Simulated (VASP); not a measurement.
Calculation: vdW-DF-cx, VASP's PBE PAW potentials (set 64) (plane waves; VASP 6.6.1).

Input for VASP

### POSCAR
```
VN
2.9175720
  0.0000000000   0.7071067429   0.7071067429
  0.7071067429   0.0000000000   0.7071067429
  0.7071067429   0.7071067429   0.0000000000
V N
1 1
Cartesian
  0.0000000000   0.0000000000   0.0000000000
  0.7071067429   0.7071067429   0.7071067429
```

**INCAR**
```
# general
SYSTEM    =  VN
PREC      =  Accurate
ENCUT     =  520
LREAL     =  F   # projection in real space or not
LASPH     =  T   # aspherical one-centre terms

# electronic loop
EDIFF     =  1E-7   # SCF stop (eV)
NELM      =  100   # most electronic steps
ALGO      =  Normal   # blocked Davidson
LMAXMIX   =  4

# smearing
ISMEAR    =  1   # Methfessel-Paxton
SIGMA     =  0.1

# functional
GGA       =  CX
LUSE_VDW  =  T
AGGAC     =  0.0

# ions
ISIF      =  2   # forces and stress, cell fixed

# output
LWAVE     =  F
LCHARG    =  F
```

### KPOINTS
```
Automatic mesh
0
Gamma
15 15 15
0 0 0
```

POTCAR, in this order: V_sv N (PBE.64 set). Program: vasp_std.

Output

**OUTCAR**
```
 ion  position               nearest neighbor table
   1  0.000  0.000  0.000-   2 2.06   2 2.06   2 2.06   2 2.06   2 2.06   2 2.06
   2  0.500  0.500  0.500-   1 2.06   1 2.06   1 2.06   1 2.06   1 2.06   1 2.06
  LATTYP: Found a face centered cubic cell.
 ALAT       =     4.1260696684
 Subroutine PRICEL returns:
 Original cell was already a primitive cell.
 Subroutine GETGRP returns: Found 48 space group operations
The static configuration has the point symmetry O_h .
The dynamic configuration has the point symmetry O_h .
 Subroutine INISYM returns: Found 48 space group operations
 Subroutine IBZKPT returns following result:
 Found    120 irreducible k-points:

 Following reciprocal coordinates:
            Coordinates               Weight
  0.000000  0.000000  0.000000      1.000000
  0.066667  0.000000  0.000000      8.000000
  0.133333  0.000000  0.000000      8.000000
  0.200000  0.000000  0.000000      8.000000
  0.266667  0.000000  0.000000      8.000000
  0.333333  0.000000  0.000000      8.000000
  0.400000  0.000000  0.000000      8.000000
  0.466667  0.000000  0.000000      8.000000
  0.066667  0.066667  0.000000      6.000000
  0.133333  0.066667  0.000000     24.000000
  0.200000  0.066667  0.000000     24.000000
  0.266667  0.066667  0.000000     24.000000
  0.333333  0.066667  0.000000     24.000000
  0.400000  0.066667  0.000000     24.000000
  0.466667  0.066667  0.000000     24.000000
 -0.466667  0.066667  0.000000     24.000000
 -0.400000  0.066667  0.000000     24.000000
 -0.333333  0.066667  0.000000     24.000000
 -0.266667  0.066667  0.000000     24.000000
 -0.200000  0.066667  0.000000     24.000000
 -0.133333  0.066667  0.000000     24.000000
 -0.066667  0.066667  0.000000     12.000000
  0.133333  0.133333  0.000000      6.000000
  0.200000  0.133333  0.000000     24.000000
...
```

File OSZICAR:
```
       N       E                     dE             d eps       ncg     rms          rms(c)
DAV:   1     0.152414440946E+03    0.15241E+03   -0.10028E+04  3128   0.157E+03
DAV:   2    -0.125555147334E+02   -0.16497E+03   -0.16001E+03  3365   0.425E+02
DAV:   3    -0.206091883644E+02   -0.80537E+01   -0.78909E+01  3477   0.936E+01
DAV:   4    -0.207418614329E+02   -0.13267E+00   -0.13249E+00  3530   0.113E+01
DAV:   5    -0.207434184281E+02   -0.15570E-02   -0.15568E-02  3529   0.113E+00    0.301E+01
DAV:   6    -0.166913780427E+02    0.40520E+01   -0.32231E+01  3922   0.730E+01    0.985E+00
DAV:   7    -0.156745048124E+02    0.10169E+01   -0.84499E+00  3626   0.367E+01    0.967E+00
DAV:   8    -0.155584676096E+02    0.11604E+00   -0.96332E-01  3318   0.148E+01    0.171E+00
DAV:   9    -0.155226119901E+02    0.35856E-01   -0.93735E-02  3564   0.468E+00    0.362E-01
DAV:  10    -0.155218938942E+02    0.71810E-03   -0.72074E-03  3275   0.108E+00    0.321E-01
DAV:  11    -0.155216375403E+02    0.25635E-03   -0.10705E-03  3205   0.452E-01    0.761E-02
DAV:  12    -0.155216578395E+02   -0.20299E-04   -0.18962E-04  3150   0.202E-01    0.798E-02
DAV:  13    -0.155216393504E+02    0.18489E-04   -0.61312E-05  3145   0.115E-01    0.529E-03
DAV:  14    -0.155216394285E+02   -0.78025E-07   -0.11743E-06  3245   0.117E-02    0.271E-03
DAV:  15    -0.155216394135E+02    0.14940E-07   -0.13625E-07  1928   0.558E-03
   1 F= -.15521639E+02 E0= -.15521218E+02  d E =-.126414E-02
```

**OUTCAR**
```
------------------------ aborting loop because EDIFF is reached ----------------------------------------
  FORCE on cell =-STRESS in cart. coord.  units (eV):
  Direction    XX          YY          ZZ          XY          YZ          ZX
  --------------------------------------------------------------------------------------
  Total       -1.0270131     -1.0270131     -1.0270131      0.0000000      0.0000000      0.0000000
  in kB      -93.6994186    -93.6994186    -93.6994186      0.0000000      0.0000000      0.0000000
  external PRESSURE =     -93.6994186 kB  Pullay stress =       0.0000000 kB
  volume of cell :       17.56
      direct lattice vectors                 reciprocal lattice vectors
     0.000000000  2.063034834  2.063034834    -0.242361395  0.242361395  0.242361395
     2.063034834  0.000000000  2.063034834     0.242361395 -0.242361395  0.242361395
     2.063034834  2.063034834  0.000000000     0.242361395  0.242361395 -0.242361395
  FREE ENERGIE OF THE ION-ELECTRON SYSTEM (eV)
  ---------------------------------------------------
  free  energy   TOTEN  =       -15.5216394135 eV

  energy  without entropy=      -15.5203752697  energy(sigma->0) =      -15.52121803
```
(Selected blocks of OUTCAR.)

### OUTCAR
```
 val. band max:       11.7539976968   @ k =  -0.4000   0.2667   0.1333

 cond. band min:      11.7626022407   @ k =  -0.3333   0.3333   0.1333


 Fermi energy:        11.7592924203

 k-point     1 :       0.0000    0.0000    0.0000
  band No.  band energies     occupation
      1     -53.3985      2.00000
      2     -27.1711      2.00000
      3     -27.1711      2.00000
      4     -27.1711      2.00000
      5      -6.0982      2.00000
      6       9.5841      2.00000
      7       9.5841      2.00000
      8       9.5841      2.00000
      9      10.2458      2.00000
     10      10.2458      2.00000
     11      10.2458      2.00000
     12      11.3155      2.00000
     13      11.3155      2.00000

 k-point     2 :       0.0667    0.0000    0.0000
  band No.  band energies     occupation
      1     -53.3954      2.00000
      2     -27.1933      2.00000
      3     -27.1733      2.00000
      4     -27.1733      2.00000
      5      -6.0075      2.00000
      6       8.9218      2.00000
      7       9.0568      2.00000
      8       9.0568      2.00000
      9      10.3945      2.00000
     10      10.3945      2.00000
     11      10.6551      2.00000
     12      11.8306      0.07109
     13      11.8306      0.07108

 k-point     3 :       0.1333    0.0000    0.0000
  band No.  band energies     occupation
      1     -53.3864      2.00000
      2     -27.2550      2.00000
      3     -27.1791      2.00000
      4     -27.1791      2.00000
      5      -5.7428      2.00000
      6       7.8250      2.00000
      7       8.2283      2.00000
      8       8.2283      2.00000
      9      10.6367      2.00000
     10      10.6368      2.00000
     11      11.1010      2.00000
     12      12.8117     -0.00000
     13      12.8117     -0.00000

 k-point     4 :       0.2000    0.0000    0.0000
  band No.  band energies     occupation
      1     -53.3732      2.00000
      2     -27.3449      2.00000
      3     -27.1875      2.00000
...
```

The compound is VN in the rock salt structure, which distorts at low temperature. This cell is one point of a volume scan, at 1.03 of the reference volume. The run is not spin-polarised, so no magnetic state was tried. VASP warned that the highest band is occupied, so more bands are needed.
